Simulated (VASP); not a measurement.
Calculation: PBE GGA with D3 dispersion (Becke-Johnson damping), VASP's PBE PAW potentials (set 64) (plane waves; VASP).

VASP input:

POSCAR:
```
MoTe2 on Pd
1.0
  7.0400000000   0.0000000000   0.0000000000
 -3.5200000000   6.0968190000   0.0000000000
  0.0000000000   0.0000000000  28.2393580000
Pd Te Mo
28 8 4
Cart
  0.0000000000   0.0000000000   7.5000063731
  0.5028566400   1.4516221198   9.7458825149
  1.5085699200   0.2903244240  11.9917868960
  0.0000000000   0.0000000000  14.2376912771
 -0.5028566400   2.6129198156   7.5000063731
 -0.0000035200   4.0645480323   9.7458825149
  1.0057132800   2.9032442396  11.9917868960
 -0.5028566400   2.6129198156  14.2376912771
 -1.0057168000   5.2258457281   7.5000063731
  3.0171398400   0.5806488479   9.7458825149
  0.5028601600   5.5161701521  11.9917868960
 -1.0057168000   5.2258457281  14.2376912771
  2.0114265600   1.7419465438   7.5000063731
  2.5142867200   3.1935747604   9.7458825149
  3.5200035200   2.0322709677  11.9917868960
  2.0114265600   1.7419465438  14.2376912771
  1.5085734400   4.3548724562   7.5000063731
  2.0114300800   5.8064945760   9.7458825149
  3.0171433600   4.6451968802  11.9917868960
  1.5085734400   4.3548724562  14.2376912771
  4.5257168000   0.8709732719   7.5000063731
  5.0285734400   2.3225953917   9.7458825149
  6.0342867200   1.1612976958  11.9917868960
  4.5257168000   0.8709732719  14.2376912771
  4.0228566400   3.4838991844   7.5000063731
 -2.5142867200   4.9355213042   9.7458825149
 -1.5085734400   3.7742236083  11.9917868960
  4.0228566400   3.4838991844  14.2376912771
  0.0000035200   2.0322709677  20.7393516269
  0.0000035200   2.0322709677  17.1376756682
 -1.7599964800   5.0806804677  20.7393516269
 -1.7599964800   5.0806804677  17.1376756682
  3.5200035200   2.0322709677  20.7393516269
  3.5200035200   2.0322709677  17.1376756682
  1.7600035200   5.0806804677  20.7393516269
  1.7600035200   5.0806804677  17.1376756682
  1.7599964800   1.0161385323  18.9385277672
 -0.0000035200   4.0645480323  18.9385277672
  5.2799964800   1.0161385323  18.9385277672
  3.5199964800   4.0645480323  18.9385277672
```

**INCAR**
```
# general
SYSTEM  = MoTe2 on Pd
PREC    = Normal
ENCUT   = 350
LREAL   = Auto   # projection in real space or not
LASPH   = .TRUE.   # aspherical one-centre terms
SYMPREC = 1E-4

# electronic loop
EDIFF   = 1E-5   # SCF stop (eV)
NELM    = 100   # most electronic steps
NELMIN  = 4
ALGO    = Normal   # blocked Davidson
LMAXMIX = 4   # l cut-off of mixed one-centre charges

# smearing
ISMEAR  = 1   # Methfessel-Paxton
SIGMA   = 0.1   # width (eV)

# functional
GGA     = PE
IVDW    = 12   # D3, Becke-Johnson

# ions
IBRION  = 2
NSW     = 70   # most ionic steps
ISIF    = 2
EDIFFG  = -0.03

# output
LWAVE   = .TRUE.
LCHARG  = .FALSE.

# other
LDIPOL  = .TRUE.
IDIPOL  = 3
DIPOL   = 0.5 0.5 0.5
```

**KPOINTS**
```
Automatic
0
Gamma
  4 4 1
0 0 0
```

POTCAR, in this order: Pd Te Mo (PBE.64 set). Program: vasp_std.

The resulting files:

OSZICAR:
```
...
DAV:  10    -0.211686248719E+03    0.15019E-04   -0.45290E-05  1488   0.369E-02    0.219E-02
DAV:  11    -0.211686249245E+03   -0.52578E-06   -0.14141E-05  1064   0.169E-02
  17 F= -.23443671E+03 E0= -.23444136E+03  d E =-.135176E-01
       N       E                     dE             d eps       ncg     rms          rms(c)
DAV:   1    -0.211674427961E+03    0.11821E-01   -0.40462E+00  1688   0.375E+00    0.651E-01
DAV:   2    -0.211687090917E+03   -0.12663E-01   -0.77112E-02  1864   0.799E-01    0.960E-01
DAV:   3    -0.211762656902E+03   -0.75566E-01   -0.22744E-01  2160   0.211E+00    0.303E+00
DAV:   4    -0.211685060522E+03    0.77596E-01   -0.27091E-01  2192   0.187E+00    0.891E-01
DAV:   5    -0.211680516028E+03    0.45445E-02   -0.14444E-02  2024   0.498E-01    0.397E-01
DAV:   6    -0.211680892281E+03   -0.37625E-03   -0.35861E-03  1936   0.269E-01    0.404E-01
DAV:   7    -0.211679872595E+03    0.10197E-02   -0.37590E-03  2013   0.271E-01    0.171E-01
DAV:   8    -0.211679750062E+03    0.12253E-03   -0.88773E-04  1968   0.150E-01    0.113E-01
DAV:   9    -0.211679695220E+03    0.54842E-04   -0.29107E-04  1904   0.864E-02    0.612E-02
DAV:  10    -0.211679668405E+03    0.26815E-04   -0.85619E-05  1824   0.501E-02    0.354E-02
DAV:  11    -0.211679660784E+03    0.76215E-05   -0.36601E-05  1176   0.272E-02
  18 F= -.23444628E+03 E0= -.23445114E+03  d E =-.230880E-01
       N       E                     dE             d eps       ncg     rms          rms(c)
DAV:   1    -0.211673239966E+03    0.64284E-02   -0.63669E-01  1688   0.149E+00    0.261E-01
DAV:   2    -0.211677098793E+03   -0.38588E-02   -0.15573E-02  1896   0.414E-01    0.591E-01
DAV:   3    -0.211680470447E+03   -0.33717E-02   -0.33989E-02  2056   0.790E-01    0.835E-01
DAV:   4    -0.211674929778E+03    0.55407E-02   -0.22949E-02  2080   0.567E-01    0.355E-01
DAV:   5    -0.211674160877E+03    0.76890E-03   -0.21465E-03  1944   0.204E-01    0.154E-01
DAV:   6    -0.211674257809E+03   -0.96933E-04   -0.49562E-04  1952   0.104E-01    0.160E-01
DAV:   7    -0.211674100482E+03    0.15733E-03   -0.50224E-04  1976   0.100E-01    0.669E-02
DAV:   8    -0.211674088590E+03    0.11892E-04   -0.11828E-04  1984   0.522E-02    0.419E-02
DAV:   9    -0.211674086283E+03    0.23063E-05   -0.51059E-05  1480   0.365E-02
  19 F= -.23444713E+03 E0= -.23445207E+03  d E =-.239329E-01
       N       E                     dE             d eps       ncg     rms          rms(c)
DAV:   1    -0.211668996364E+03    0.50922E-02   -0.17616E+00  1688   0.248E+00    0.424E-01
DAV:   2    -0.211677732407E+03   -0.87360E-02   -0.35817E-02  1896   0.653E-01    0.792E-01
DAV:   3    -0.211686539950E+03   -0.88075E-02   -0.79185E-02  2048   0.120E+00    0.134E+00
DAV:   4    -0.211673213901E+03    0.13326E-01   -0.29039E-02  2072   0.618E-01    0.444E-01
DAV:   5    -0.211671137234E+03    0.20767E-02   -0.27607E-03  2192   0.302E-01    0.142E-01
DAV:   6    -0.211671360265E+03   -0.22303E-03   -0.10903E-03  2072   0.150E-01    0.153E-01
DAV:   7    -0.211671277432E+03    0.82833E-04   -0.76597E-04  2005   0.120E-01    0.123E-01
DAV:   8    -0.211671223247E+03    0.54185E-04   -0.21047E-04  1888   0.677E-02    0.799E-02
DAV:   9    -0.211671239910E+03   -0.16662E-04   -0.83245E-05  1776   0.446E-02    0.515E-02
DAV:  10    -0.211671238501E+03    0.14088E-05   -0.88816E-05  1792   0.525E-02
  20 F= -.23445245E+03 E0= -.23445750E+03  d E =-.531687E-02
       N       E                     dE             d eps       ncg     rms          rms(c)
DAV:   1    -0.211668488144E+03    0.27518E-02   -0.23117E-01  1688   0.898E-01    0.164E-01
DAV:   2    -0.211669581539E+03   -0.10934E-02   -0.46427E-03  1896   0.236E-01    0.280E-01
DAV:   3    -0.211671462615E+03   -0.18811E-02   -0.12521E-02  2080   0.471E-01    0.554E-01
DAV:   4    -0.211669006965E+03    0.24556E-02   -0.49519E-03  2048   0.269E-01    0.172E-01
DAV:   5    -0.211668748695E+03    0.25827E-03   -0.39859E-04  2152   0.116E-01    0.544E-02
DAV:   6    -0.211668795868E+03   -0.47173E-04   -0.18917E-04  1984   0.611E-02    0.648E-02
DAV:   7    -0.211668776909E+03    0.18959E-04   -0.75770E-05  1733   0.376E-02    0.282E-02
DAV:   8    -0.211668781728E+03   -0.48195E-05   -0.11079E-05  1008   0.174E-02
  21 F= -.23445295E+03 E0= -.23445804E+03  d E =-.581693E-02
       N       E                     dE             d eps       ncg     rms          rms(c)
DAV:   1    -0.211668002747E+03    0.77416E-03   -0.16450E-02  1688   0.240E-01    0.470E-02
DAV:   2    -0.211668286159E+03   -0.28341E-03   -0.70092E-04  2032   0.120E-01    0.172E-01
DAV:   3    -0.211668264428E+03    0.21731E-04   -0.12737E-03  2000   0.169E-01    0.177E-01
DAV:   4    -0.211668024336E+03    0.24009E-03   -0.10494E-03  1960   0.124E-01    0.566E-02
DAV:   5    -0.211668020803E+03    0.35333E-05   -0.11205E-04  1160   0.420E-02    0.243E-02
DAV:   6    -0.211668018661E+03    0.21424E-05   -0.11743E-05  1000   0.186E-02
  22 F= -.23445297E+03 E0= -.23445807E+03  d E =-.584208E-02
       N       E                     dE             d eps       ncg     rms          rms(c)
DAV:   1    -0.211665454602E+03    0.25662E-02   -0.74648E-01  1688   0.161E+00    0.176E-01
DAV:   2    -0.211666554534E+03   -0.10999E-02   -0.95057E-03  1872   0.276E-01    0.207E-01
DAV:   3    -0.211668949058E+03   -0.23945E-02   -0.10967E-02  2112   0.422E-01    0.547E-01
DAV:   4    -0.211667340563E+03    0.16085E-02   -0.12246E-02  2096   0.450E-01    0.374E-01
DAV:   5    -0.211666147786E+03    0.11928E-02   -0.22458E-03  2024   0.231E-01    0.888E-02
DAV:   6    -0.211666213960E+03   -0.66174E-04   -0.36151E-04  2000   0.106E-01    0.998E-02
DAV:   7    -0.211666189634E+03    0.24326E-04   -0.18019E-04  1829   0.583E-02    0.826E-02
DAV:   8    -0.211666138623E+03    0.51011E-04   -0.15195E-04  1544   0.683E-02    0.342E-02
DAV:   9    -0.211666145994E+03   -0.73716E-05   -0.58631E-05  1680   0.422E-02
  23 F= -.23445504E+03 E0= -.23446010E+03  d E =-.206686E-02
       N       E                     dE             d eps       ncg     rms          rms(c)
DAV:   1    -0.211662884533E+03    0.32541E-02   -0.50037E-01  1688   0.132E+00    0.141E-01
DAV:   2    -0.211663983669E+03   -0.10991E-02   -0.70068E-03  1872   0.253E-01    0.258E-01
DAV:   3    -0.211665827886E+03   -0.18442E-02   -0.11637E-02  2088   0.432E-01    0.516E-01
DAV:   4    -0.211663712572E+03    0.21153E-02   -0.60759E-03  2080   0.346E-01    0.226E-01
DAV:   5    -0.211663360424E+03    0.35215E-03   -0.65797E-04  2032   0.131E-01    0.598E-02
DAV:   6    -0.211663448831E+03   -0.88406E-04   -0.20621E-04  2088   0.888E-02    0.964E-02
DAV:   7    -0.211663352120E+03    0.96711E-04   -0.18066E-04  1944   0.663E-02    0.420E-02
DAV:   8    -0.211663354720E+03   -0.26003E-05   -0.45778E-05  1304   0.315E-02
  24 F= -.23445548E+03 E0= -.23446051E+03  d E =-.250375E-02
       N       E                     dE             d eps       ncg     rms          rms(c)
DAV:   1    -0.211659670695E+03    0.36814E-02   -0.58824E-01  1688   0.143E+00    0.202E-01
DAV:   2    -0.211661854938E+03   -0.21842E-02   -0.11264E-02  1896   0.334E-01    0.404E-01
DAV:   3    -0.211666994331E+03   -0.51394E-02   -0.24992E-02  2072   0.688E-01    0.865E-01
DAV:   4    -0.211660775701E+03    0.62186E-02   -0.17029E-02  2104   0.507E-01    0.259E-01
DAV:   5    -0.211660434780E+03    0.34092E-03   -0.16943E-03  1949   0.172E-01    0.113E-01
DAV:   6    -0.211660443881E+03   -0.91018E-05   -0.24597E-04  1888   0.769E-02    0.978E-02
DAV:   7    -0.211660434185E+03    0.96966E-05   -0.17444E-04  1896   0.601E-02    0.886E-02
DAV:   8    -0.211660417001E+03    0.17184E-04   -0.10350E-04  1717   0.495E-02    0.611E-02
DAV:   9    -0.211660396356E+03    0.20645E-04   -0.80467E-05  1288   0.455E-02    0.242E-02
DAV:  10    -0.211660397132E+03   -0.77600E-06   -0.16496E-05  1056   0.246E-02
  25 F= -.23445647E+03 E0= -.23446141E+03  d E =-.995492E-03
```

### OUTCAR
```
------------------------ aborting loop because EDIFF is reached ----------------------------------------
 Edisp (eV)  -22.79607
  FORCE on cell =-STRESS in cart. coord.  units (eV):
  Direction    XX          YY          ZZ          XY          YZ          ZX
  --------------------------------------------------------------------------------------
  Total      18.81197    18.81197    -4.38672    -0.00000     0.00000     0.00000
  in kB      24.86647    24.86647    -5.79855    -0.00000     0.00000     0.00000
  external pressure =       14.64 kB  Pullay stress =        0.00 kB
  volume of cell :     1212.08
      direct lattice vectors                 reciprocal lattice vectors
     7.040000000  0.000000000  0.000000000     0.142045455  0.082009979  0.000000000
    -3.520000000  6.096819000  0.000000000     0.000000000  0.164019959  0.000000000
     0.000000000  0.000000000 28.239358000     0.000000000  0.000000000  0.035411570
 POSITION                                       TOTAL-FORCE (eV/Angst)
 -----------------------------------------------------------------------------------
     -3.52000      6.09682      7.46530        -0.000000      0.000000      0.013955
      0.49989      1.45223      9.81258         0.004415     -0.001776      0.011789
      1.49874      0.29856     12.13595        -0.004588      0.002547      0.004973
     -3.52000      6.09682     14.56966        -0.000000     -0.000000      0.027132
     -0.50297      2.61102      7.46417         0.003832      0.002800     -0.004312
     -0.00000      4.06455      9.79735        -0.000000      0.000000      0.006121
      1.01601      2.91203     12.11567         0.006358     -0.006915     -0.003105
     -0.50087      2.60769     14.43215        -0.005479     -0.005339     -0.019273
     -1.00730      5.22690      7.46417         0.000509     -0.004719     -0.004312
      3.01526      0.58209      9.80336        -0.004132     -0.008712     -0.003706
      0.49011      5.52069     12.11567         0.002809      0.008963     -0.003105
     -1.01124      5.22674     14.43215        -0.001884      0.007414     -0.019273
      2.01241      1.74076      7.45951        -0.003873     -0.002500      0.017950
      2.51647      3.19448      9.80336        -0.005478      0.007934     -0.003706
      3.52000      2.03227     12.12604        -0.000000     -0.000000     -0.014470
      2.01063      1.75430     14.49649        -0.000505     -0.015532      0.002456
      1.51028      4.35572      7.46417        -0.004341      0.001918     -0.004312
      2.01239      5.80362      9.81258        -0.000670      0.004712      0.011789
      3.02919      4.64959     12.13595         0.004500      0.002700      0.004973
      1.51211      4.35921     14.43215         0.007363     -0.002075     -0.019273
      4.52625      0.87242      7.45951         0.004101     -0.002105      0.017950
      5.02827      2.32025      9.80336         0.009611      0.000777     -0.003706
      6.03207      1.14867     12.13595         0.000088     -0.005247      0.004973
      4.51541      0.86410     14.49649         0.013704      0.007329      0.002456
      4.02133      3.48364      7.45951        -0.000228      0.004604      0.017950
     -2.51228      4.93779      9.81258        -0.003746     -0.002936      0.011789
     -1.50612      3.76092     12.11567        -0.009167     -0.002049     -0.003105
      4.03396      3.47841     14.49649        -0.013199      0.008204      0.002456
      0.00377      2.03063     20.50344        -0.003800     -0.015436     -0.019145
      0.00573      2.02451     16.92025        -0.004949      0.001807     -0.002229
     -1.76330      5.07824     20.50344        -0.011468      0.011009     -0.019145
     -1.76958      5.07960     16.92025         0.004039      0.003383     -0.002229
      3.52000      2.03227     20.53600        -0.000000      0.000000     -0.021267
      3.52000      2.03227     16.84291        -0.000000      0.000000      0.002209
      1.75954      5.08476     20.50344         0.015268      0.004427     -0.019145
      1.76386      5.08952     16.92025         0.000910     -0.005190     -0.002229
      1.78811      1.02465     18.70517         0.011561     -0.003869      0.003528
     -0.00000      4.06455     18.70630        -0.000000     -0.000000      0.019543
      5.25857      1.03623     18.70517        -0.002430      0.011946      0.003528
      3.51331      4.03594     18.70517        -0.009131     -0.008077      0.003528
 -----------------------------------------------------------------------------------
    total drift:                               -0.007378      0.004230      0.069903
  FREE ENERGIE OF THE ION-ELECTRON SYSTEM (eV)
  ---------------------------------------------------
  free  energy   TOTEN  =      -234.4564705275 eV

  energy  without entropy=     -234.4713019196  energy(sigma->0) =     -234.46141432

 reached required accuracy - stopping structural energy minimisation
```
(Selected blocks of OUTCAR.)

### CONTCAR
```
MoTe2 on Pd
   1.00000000000000
     7.0400000000000000    0.0000000000000000    0.0000000000000000
    -3.5200000000000000    6.0968190000000000    0.0000000000000000
     0.0000000000000000    0.0000000000000000   28.2393579999999993
  Pd              Te              Mo
    28     8     4
Direct
     0.0000000000000000    1.0000000000000000    0.2643579568230665
     0.1901044086644470    0.2381946929674375    0.3474790216077895
     0.2373746292420137    0.0489697204681573    0.4297529162102881
     0.0000000000000000    1.0000000000000000    0.5159344676634420
     0.1426844265953254    0.4282593183992596    0.2643178109322031
     0.3333330000000032    0.6666669999999968    0.3469395302530264
     0.3831343964582606    0.4776303353594362    0.4290350382595013
     0.1427106071734869    0.4277134828393802    0.5110651793494891
     0.2855748918039340    0.8573155734046747    0.2643178109322031
     0.4760410591963865    0.0954737291366135    0.3471524166907909
     0.5223696646405641    0.9055040610988246    0.4290350382595013
     0.2850028756658933    0.8572893928265132    0.5110651793494891
     0.4286135790027653    0.2855189903524680    0.2641530979791472
     0.6194326699402269    0.5239589408036135    0.3471524166907909
     0.6666669999999968    0.3333330000000032    0.4294022146601196
     0.4294711159053460    0.2877408872607375    0.5133435089362647
     0.5717406816007408    0.7144251081960660    0.2643178109322031
     0.7618053070325624    0.9519097156970168    0.3474790216077895
     0.8115950912261508    0.7626253707579863    0.4297529162102881
     0.5722865171606195    0.7149971243341068    0.5110651793494891
     0.7144810096475320    0.1430945886502973    0.2641530979791472
     0.9045262708633864    0.3805673300597728    0.3471524166907909
     0.9510302795318425    0.1884049087738493    0.4297529162102881
     0.7122591127392623    0.1417302286446084    0.5133435089362647
     0.8569054113497027    0.5713864209972348    0.2641530979791472
     0.0480902843029833    0.8098955913355526    0.3474790216077895
     0.0944959389011755    0.6168656035417395    0.4290350382595013
     0.8582697713553915    0.5705288840946541    0.5133435089362647
     0.1670672162871877    0.3330643345819648    0.7260588573967426
     0.1668435267163473    0.3320596092083654    0.5991726279722182
     0.1659981182947677    0.8329327837128122    0.7260588573967426
     0.1652170824920085    0.8331564732836528    0.5991726279722182
     0.6666669999999968    0.3333330000000032    0.7272118350147849
     0.6666669999999968    0.3333330000000032    0.5964337105659658
     0.6669356654180352    0.8340018817052323    0.7260588573967426
     0.6679403907916346    0.8347829175079914    0.5991726279722182
     0.3380245558534251    0.1680625457324444    0.6623794745936541
     0.3333330000000032    0.6666669999999968    0.6624194352353231
     0.8319374542675552    0.1699630101209711    0.6623794745936541
     0.8300369898790290    0.6619754441465747    0.6623794745936541
```

### OUTCAR
```
 val. band max:        3.1554883612   @ k =   0.5000   0.0000   0.0000

 cond. band min:       3.1742030897   @ k =   0.2500   0.2500   0.0000


 Fermi energy:         3.1613562419

 k-point     1 :       0.0000    0.0000    0.0000
  band No.  band energies     occupation
      1     -10.3584      2.00000
      2      -9.3439      2.00000
      3      -8.4774      2.00000
      4      -8.4613      2.00000
      5      -8.4613      2.00000
      6      -7.8266      2.00000
      7      -7.7992      2.00000
      8      -7.7992      2.00000
      9      -3.9256      2.00000
     10      -3.3489      2.00000
     11      -3.2550      2.00000
     12      -3.2550      2.00000
     13      -3.2369      2.00000
     14      -2.5804      2.00000
     15      -2.4378      2.00000
     16      -2.4174      2.00000
     17      -2.4174      2.00000
     18      -2.2250      2.00000
     19      -2.1347      2.00000
     20      -1.8918      2.00000
     21      -1.8821      2.00000
     22      -1.8821      2.00000
     23      -1.6565      2.00000
     24      -1.5954      2.00000
     25      -1.5954      2.00000
     26      -1.5812      2.00000
     27      -1.5812      2.00000
     28      -1.5609      2.00000
     29      -1.5409      2.00000
     30      -1.5409      2.00000
     31      -1.5383      2.00000
     32      -1.5267      2.00000
     33      -1.4698      2.00000
     34      -1.4698      2.00000
     35      -1.4007      2.00000
     36      -1.4007      2.00000
     37      -1.3796      2.00000
     38      -1.3651      2.00000
     39      -1.3575      2.00000
     40      -1.3575      2.00000
     41      -1.2574      2.00000
     42      -1.2427      2.00000
     43      -1.2427      2.00000
     44      -1.1919      2.00000
     45      -1.1919      2.00000
     46      -1.1831      2.00000
     47      -1.0067      2.00000
     48      -0.9988      2.00000
     49      -0.9988      2.00000
     50      -0.9818      2.00000
     51      -0.9517      2.00000
...
```

Unless said otherwise, spin-orbit coupling is left out, though it shifts the bands of the heavy elements here.

The cell is one 2H-MoTe2 layer on four close-packed layers of fcc Pd, on one in-plane lattice that was held fixed. To fit it, the palladium is squeezed in the plane (at the start, Pd neighbours are 2.66 Å apart within a layer and 2.72 Å between layers), so the energy, the bands and the in-plane stress are those of a strained metal film. The stack is a metal: the small distance between the printed band edges comes from the coarse k-mesh and isn't a gap.
